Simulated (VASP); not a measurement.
# Al2Te3 (P-3m1) in VASP: notebook

Al2Te3 is run at these levels: PBE; tasks: single point, relaxation of cell and atoms.

Everything below comes from runs of VASP 6.6.1. Logs are shortened: lines on timing, memory, paths and dates and some standing lists are left out, and cuts for length are marked.

### Step 1. The cell of the first run

The structure is trigonal, space group P-3m1 (No. 164). The conventional cell has a = 5.356 Å, b = 5.356 Å, c = 6.466 Å, α = 90.00°, β = 90.00°, γ = 120.00°. Within 4.1 Å of Al (site symmetry 3m) lie 8 Te at 3.15 to 3.45 Å and 3 Al at 3.57 Å. Te (site symmetry -3m) has 6 Al at 3.22 Å and 6 Te at 3.93 Å within 4.2 Å. Within 4.1 Å of Te (site symmetry 3m) lie 5 Al at 3.15 to 3.45 Å and 6 Te at 3.49 to 3.93 Å.

### Step 2. Single point, PBE

INCAR

```
SYSTEM = Al2Te3
PREC = Accurate
ENCUT = 520
EDIFF = 1E-7
ISMEAR = 0
SIGMA = 0.1
LREAL = .FALSE.
LASPH = .TRUE.
NELM = 100
ALGO = Normal
ISIF = 2
LWAVE = .FALSE.
LCHARG = .FALSE.
GGA = PE
NBANDS = 20
```

KPOINTS

```
regular mesh
0
G
  6 6 4
  0 0 0
```

POSCAR

```
Al2Te3
1.0
    5.3556410497      0.0000000000      0.0000000000
   -2.6778205248      4.6381212025      0.0000000000
    0.0000000000      0.0000000000      6.4664426696
Al Te
2 3
Direct
    0.3333333333      0.6666666667      0.1380000000
    0.6666666667      0.3333333333      0.8620000000
    0.0000000000      0.0000000000      0.0000000000
    0.3333333333      0.6666666667      0.6250000000
    0.6666666667      0.3333333333      0.3750000000
```

Potentials or basis: VASP PAW PBE potentials, release 64 (Al, Te).

Command:

```sh
$ cat potpaw_PBE.64/Al/POTCAR potpaw_PBE.64/Te/POTCAR > POTCAR
$ mpirun -np 1 vasp_std > vasp.out
```

OUTCAR:

```text
SYSTEM = Al2Te3
   PREC = Accurate
   ENCUT = 520
   EDIFF = 1E-7
   ISMEAR = 0
   LREAL = .FALSE.
   LASPH = .TRUE.
   NELM = 100
   ISIF = 2
   GGA = PE

 ion  position               nearest neighbor table
   1  0.333  0.667  0.138-   4 3.15   3 3.22   3 3.22   3 3.22   4 3.32   5 3.45   5 3.45   5 3.45

   2  0.667  0.333  0.862-   5 3.15   3 3.22   3 3.22   3 3.22   5 3.32   4 3.45   4 3.45   4 3.45

   3  0.000  0.000  0.000-   1 3.22   2 3.22   1 3.22   2 3.22   2 3.22   1 3.22
   4  0.333  0.667  0.625-   1 3.15   1 3.32   2 3.45   2 3.45   2 3.45   5 3.49   5 3.49   5 3.49

   5  0.667  0.333  0.375-   2 3.15   2 3.32   1 3.45   1 3.45   1 3.45   4 3.49   4 3.49   4 3.49

  LATTYP: Found a hexagonal cell.
 ALAT       =     5.3556410497
 C/A-ratio  =     1.2074077799

  Lattice vectors:

 A1 = (   5.3556410497,   0.0000000000,   0.0000000000)
 A2 = (  -2.6778205248,   4.6381212025,   0.0000000000)
 A3 = (   0.0000000000,   0.0000000000,   6.4664426696)

Analysis of symmetry for initial positions (statically):
=====================================================================
 Subroutine PRICEL returns:
 Original cell was already a primitive cell.

 Routine SETGRP: Setting up the symmetry group for a
 hexagonal supercell.

 Subroutine GETGRP returns: Found 12 space group operations
 (whereof 12 operations were pure point group operations)
 out of a pool of 24 trial point group operations.

The static configuration has the point symmetry D_3d.

Analysis of symmetry for dynamics (positions and initial velocities):
=====================================================================
 Subroutine PRICEL returns:
 Original cell was already a primitive cell.

 Routine SETGRP: Setting up the symmetry group for a
 hexagonal supercell.

 Subroutine GETGRP returns: Found 12 space group operations
 (whereof 12 operations were pure point group operations)
 out of a pool of 24 trial point group operations.

The dynamic configuration has the point symmetry D_3d.

 Subroutine INISYM returns: Found 12 space group operations
 (whereof 12 operations are pure point group operations),
 and found     1 'primitive' translations

----------------------------------------------------------------------------------------

                                     Primitive cell

  volume of cell :     160.6272

  direct lattice vectors                    reciprocal lattice vectors
     5.355641050  0.000000000  0.000000000     0.186719011  0.107802271  0.000000000
    -2.677820525  4.638121202  0.000000000     0.000000000  0.215604543  0.000000000
     0.000000000  0.000000000  6.466442670     0.000000000  0.000000000  0.154644532

  length of vectors
     5.355641050  5.355641050  6.466442670     0.215604543  0.215604543  0.154644532

  position of ions in fractional coordinates (direct lattice)
     0.333333333  0.666666667  0.138000000
     0.666666667  0.333333333  0.862000000
     0.000000000  0.000000000  0.000000000
     0.333333333  0.666666667  0.625000000
     0.666666667  0.333333333  0.375000000

  ion indices of the primitive-cell ions
   primitive index   ion index
                 1           1
                 2           2
                 3           3
                 4           4
                 5           5

----------------------------------------------------------------------------------------

 KPOINTS: regular mesh

Automatic generation of k-mesh.
 Grid dimensions read from file:
 generate k-points for:    6    6    4

 Generating k-lattice:

  Cartesian coordinates                     Fractional coordinates (reciprocal lattice)
     0.031119835  0.017967045  0.000000000     0.166666667 -0.000000000  0.000000000
     0.000000000  0.035934090  0.000000000     0.000000000  0.166666667  0.000000000
     0.000000000  0.000000000  0.038661133     0.000000000  0.000000000  0.250000000

  Length of vectors
     0.035934090  0.035934090  0.038661133

  Shift w.r.t. Gamma in fractional coordinates (k-lattice)
     0.000000000  0.000000000  0.000000000

 Subroutine IBZKPT returns following result:
 ===========================================

 Found     24 irreducible k-points:

 Following reciprocal coordinates:
            Coordinates               Weight
  0.000000  0.000000  0.000000      1.000000
  0.166667  0.000000  0.000000      6.000000
  0.333333  0.000000  0.000000      6.000000
  0.500000  0.000000  0.000000      3.000000
  0.166667  0.166667  0.000000      6.000000
  0.333333  0.166667  0.000000     12.000000
[... 16 lines left out ...]
  0.333333  0.166667  0.500000     12.000000
  0.333333  0.333333  0.500000      2.000000
   k-points           NKPTS =     24   k-points in BZ     NKDIM =     24   number of bands    NBANDS=     20
   number of dos      NEDOS =    301   number of ions     NIONS =      5
   total plane-waves  NPLWV =  76800
   dimension x,y,z NGX =    40 NGY =   40 NGZ =   48
   dimension x,y,z NGXF=    80 NGYF=   80 NGZF=   96
   ions per type =               2   3
   NGX,Y,Z   is equivalent  to a cutoff of  12.42, 12.42, 12.34 a.u.
   NGXF,Y,Z  is equivalent  to a cutoff of  24.83, 24.83, 24.68 a.u.
 SYSTEM =  Al2Te3
   PREC   = accura    normal or accurate (medium, high low for compatibility)
   ISTART =      0    job   : 0-new  1-cont  2-samecut
   ICHARG =      2    charge: 1-file 2-atom 10-const
   ISPIN  =      1    spin polarized calculation?
   LNONCOLLINEAR =      F non collinear calculations
   LSORBIT =      F    spin-orbit coupling
   LASPH  =      T    aspherical Exc in radial PAW
   ENCUT  =  520.0 eV  38.22 Ry    6.18 a.u.   9.96  9.96 12.02*2*pi/ulx,y,z
   NELM   =    100;   NELMIN=  2; NELMDL= -5     # of ELM steps
   EDIFF  = 0.1E-06   stopping-criterion for ELM
   LREAL  =      F    real-space projection
   EDIFFG = 0.1E-05   stopping-criterion for IOM
   NSW    =      0    number of steps for IOM
   IBRION =     -1    ionic relax: 0-MD 1-quasi-New 2-CG
   NFREE  =      0    steps in history (QN), initial steepest desc. (CG)
   ISIF   =      2    stress and relaxation
   ISYM   =      2    0-nonsym 1-usesym 2-fastsym
   POTIM  = 0.5000    time-step for ionic-motion
   TEBEG  =    0.0;   TEEND  =   0.0 temperature during run
   PSTRESS=    0.0 pullay stress
   NELECT =      24.0000    total number of electrons
   NUPDOWN=      -1.0000    fix difference up-down
   EMIN   =  10.00;   EMAX   =-10.00  energy-range for DOS
   EFERMI =   0.00;   METHOD = LEGACY
   ISMEAR =     0;   SIGMA  =   0.10  broadening in eV -4-tet -1-fermi 0-gaus
   EFERMI_NEDOS =   21; number of points for ismear=-14 and -15
   IALGO  =     38    algorithm
   IMIX   =      4    mixing-type and parameters
     AMIX     =   0.40;   BMIX     =  1.00
     AMIX_MAG =   1.60;   BMIX_MAG =  1.00
  volume/ion in A,a.u.               =      32.13       216.79
  Fermi-wavevector in a.u.,A,eV,Ry     =   0.868705  1.641614 10.267611  0.754648
  Thomas-Fermi vector in A             =   1.987422
   LORBIT       =      0    0 simple, 1 ext, 2 COOP (PROOUT), +10 PAW based schemes
   GGA     = PE    functional components
   LHFCALC =     F    Hartree Fock is set to
   AEXX    =    0.0000 exact exchange contribution
   IVDW    =     0    specifies the selected vdW correction
   LEPSILON=     F    determine dielectric tensor
   LRPA    =     F    only Hartree local field effects (RPA)
 non-spin polarized calculation
 Gauss-broadening in eV      SIGMA  =   0.10
  energy-cutoff  :      520.00
  volume of cell :      160.63
 maximum number of plane-waves:      4350
   NGX = 19   NGY = 19   NGZ = 25

 number of electron      24.0000001 magnetization

 Free energy of the ion-electron system (eV)
  ---------------------------------------------------
  ext. energy  EPLUGINS =         0.00000000
  ---------------------------------------------------
  free energy    TOTEN  =       -15.37078307 eV

  energy without entropy =      -15.34355241  energy(sigma->0) =      -15.35716774

 E-fermi :   4.6197     XC(G=0):  -8.7365

 val. band max:        4.6072573230   @ k =   0.3333   0.1667   0.2500
 cond. band min:       4.6352319887   @ k =   0.0000   0.0000   0.5000
 fundamental gap:      0.0279746657
 Fermi energy:         4.6197368034

 k-point     1 :       0.0000    0.0000    0.0000
  band No.  band energies     occupation
      1      -7.3549      2.00000
      2      -5.9475      2.00000
      3      -5.2318      2.00000
      4       0.3186      2.00000
      5       0.8497      2.00000
      6       1.8184      2.00000
[... 12 lines left out ...]
     19       8.3199      0.00000
     20       9.1175      0.00000

 k-point     2 :       0.1667    0.0000    0.0000
  band No.  band energies     occupation
      1      -7.2304      2.00000
      2      -5.9497      2.00000
      3      -5.3300      2.00000
      4       0.0044      2.00000
      5       0.2916      2.00000
      6       1.1887      2.00000
[... 12 lines left out ...]
     19       8.5845      0.00000
     20       9.6121      0.00000

 k-point     3 :       0.3333    0.0000    0.0000
  band No.  band energies     occupation
      1      -6.8824      2.00000
      2      -6.0310      2.00000
      3      -5.5670      2.00000
      4      -0.5645      2.00000
      5       0.1492      2.00000
      6       0.7334      2.00000
[... 12 lines left out ...]
     19       9.2625      0.00000
     20      10.2697      0.00000

 k-point     4 :       0.5000    0.0000    0.0000
  band No.  band energies     occupation
      1      -6.4394      2.00000
      2      -6.3653      2.00000
      3      -5.6700      2.00000
      4      -0.7517      2.00000
      5       0.2864      2.00000
      6       0.5749      2.00000
[... 12 lines left out ...]
     19       9.6910      0.00000
     20       9.8822      0.00000

 k-point     5 :       0.1667    0.1667    0.0000
  band No.  band energies     occupation
      1      -6.9935      2.00000
      2      -5.9720      2.00000
      3      -5.5213      2.00000
      4      -0.3158      2.00000
      5      -0.1215      2.00000
      6       1.2473      2.00000
[... 12 lines left out ...]
     19       9.0460      0.00000
     20      10.2357      0.00000

 k-point     6 :       0.3333    0.1667    0.0000
  band No.  band energies     occupation
      1      -6.5752      2.00000
      2      -6.1331      2.00000
      3      -5.7723      2.00000
      4      -0.6184      2.00000
      5      -0.0690      2.00000
      6       0.7930      2.00000
[... 12 lines left out ...]
     19       9.6397      0.00000
     20       9.9005      0.00000

 k-point     7 :       0.3333    0.3333    0.0000
  band No.  band energies     occupation
      1      -6.2101      2.00000
      2      -6.1391      2.00000
      3      -6.1391      2.00000
      4      -0.3950      2.00000
      5      -0.3950      2.00000
      6       0.8924      2.00000
[... 12 lines left out ...]
     19       9.5010      0.00000
     20       9.8919      0.00000
[... 277 lines left out ...]
 k-point    20 :       0.3333    0.0000    0.5000
  band No.  band energies     occupation
      1      -6.5798      2.00000
      2      -6.4157      2.00000
      3      -5.4814      2.00000
      4      -1.3302      2.00000
      5       0.2750      2.00000
      6       1.2784      2.00000
[... 12 lines left out ...]
     19       8.6542      0.00000
     20       9.2602      0.00000

 k-point    21 :       0.5000    0.0000    0.5000
  band No.  band energies     occupation
      1      -6.4456      2.00000
      2      -6.1423      2.00000
      3      -5.8433      2.00000
      4      -1.6785      2.00000
      5       0.0425      2.00000
      6       1.1369      2.00000
[... 12 lines left out ...]
     19       8.2163      0.00000
     20       9.6961      0.00000

 k-point    22 :       0.1667    0.1667    0.5000
  band No.  band energies     occupation
      1      -6.6392      2.00000
      2      -6.4946      2.00000
      3      -5.3601      2.00000
      4      -1.0704      2.00000
      5       0.0399      2.00000
      6       1.3181      2.00000
[... 12 lines left out ...]
     19       8.7730      0.00000
     20       9.4433      0.00000

 k-point    23 :       0.3333    0.1667    0.5000
  band No.  band energies     occupation
      1      -6.3991      2.00000
      2      -6.2522      2.00000
      3      -5.7709      2.00000
      4      -1.5157      2.00000
      5      -0.5742      2.00000
      6       0.9383      2.00000
[... 12 lines left out ...]
     19       8.8827      0.00000
     20       9.4859      0.00000

 k-point    24 :       0.3333    0.3333    0.5000
  band No.  band energies     occupation
      1      -6.2001      2.00000
      2      -6.0920      2.00000
      3      -6.0920      2.00000
      4      -1.2903      2.00000
      5      -1.2903      2.00000
      6       0.6595      2.00000
[... 12 lines left out ...]
     19       9.1779      0.00000
     20       9.4895      0.00000

------------------------ aborting loop because EDIFF is reached ----------------------------------------

  FORCE on cell =-STRESS in cart. coord.  units (eV):
  Direction    XX          YY          ZZ          XY          YZ          ZX
  --------------------------------------------------------------------------------------
  -------------------------------------------------------------------------------------
  Total       -5.2557626     -5.2557626     -5.0049283     -0.0000000      0.0000000      0.0000000
  in kB      -52.4236598    -52.4236598    -49.9217102     -0.0000000      0.0000000      0.0000000
  external PRESSURE =     -51.5896766 kB  Pullay stress =       0.0000000 kB

 VOLUME and BASIS-vectors are now :
 -----------------------------------------------------------------------------
  energy-cutoff  :      520.00
  volume of cell :      160.63
      direct lattice vectors                 reciprocal lattice vectors
     5.355641050  0.000000000  0.000000000     0.186719011  0.107802271  0.000000000
    -2.677820525  4.638121202  0.000000000     0.000000000  0.215604543  0.000000000
     0.000000000  0.000000000  6.466442670     0.000000000  0.000000000  0.154644532

 POSITION                                       TOTAL-FORCE (eV/Angst)
 -----------------------------------------------------------------------------------
     -0.00000      3.09208      0.89237        -0.000000      0.000000      0.203102
      2.67782      1.54604      5.57407         0.000000     -0.000000     -0.203102
      0.00000      0.00000      0.00000        -0.000000      0.000000      0.000000
     -0.00000      3.09208      4.04153         0.000000     -0.000000     -0.004006
      2.67782      1.54604      2.42492        -0.000000      0.000000      0.004006
 -----------------------------------------------------------------------------------
    total drift:                                0.000000      0.000000     -0.000000

  FREE ENERGIE OF THE ION-ELECTRON SYSTEM (eV)
  ---------------------------------------------------
  free  energy   TOTEN  =       -15.3707830713 eV

  energy  without entropy=      -15.3435524115  energy(sigma->0) =      -15.35716774
```

It took 91 s on 1 thread of Intel Xeon 6975P-C (Granite Rapids), shared host; peak memory 0.26 GiB.

Results:

* Free energy: -15.3708 eV
* Pressure: -5.2 GPa
* Largest force: 0.203 eV/Å
* Band gap on the k mesh: zero (bands 12 and 13 overlap by 0.80 eV)

Forces on the atoms (eV/Å):
```
Al   0.000  0.000  0.203
Al   0.000  0.000 -0.203
Te   0.000  0.000  0.000
Te   0.000  0.000 -0.004
Te   0.000  0.000  0.004
```

Levels at points of the mesh, in eV from the Fermi level:
| k point | band 9 | band 10 | band 11 | band 12 | band 13 | band 14 | band 15 | band 16 |
| --- | --- | --- | --- | --- | --- | --- | --- | --- |
| (0.00, 0.00, 0.00) | -2.72 | -1.68 | -0.91 | -0.34 | -0.34 | -0.29 | 1.13 | 1.13 |
| (0.50, 0.00, 0.00) | -1.78 | -1.50 | -1.37 | -0.45 | 0.96 | 1.15 | 3.05 | 3.41 |
| (0.00, 0.00, 0.50) | -2.34 | -2.34 | -1.19 | -1.19 | 0.02 | 0.59 | 0.75 | 0.75 |
| (0.50, 0.00, 0.50) | -1.41 | -0.70 | -0.09 | 0.02 | 0.48 | 1.19 | 1.84 | 2.57 |

Caveat: the cell stands under tension; spin-orbit coupling is left out, which moves the levels of the heavy elements.

(Continued in part 2 of 3.)

The gap in the log of VASP goes by the Fermi energy; the results here count the filled bands.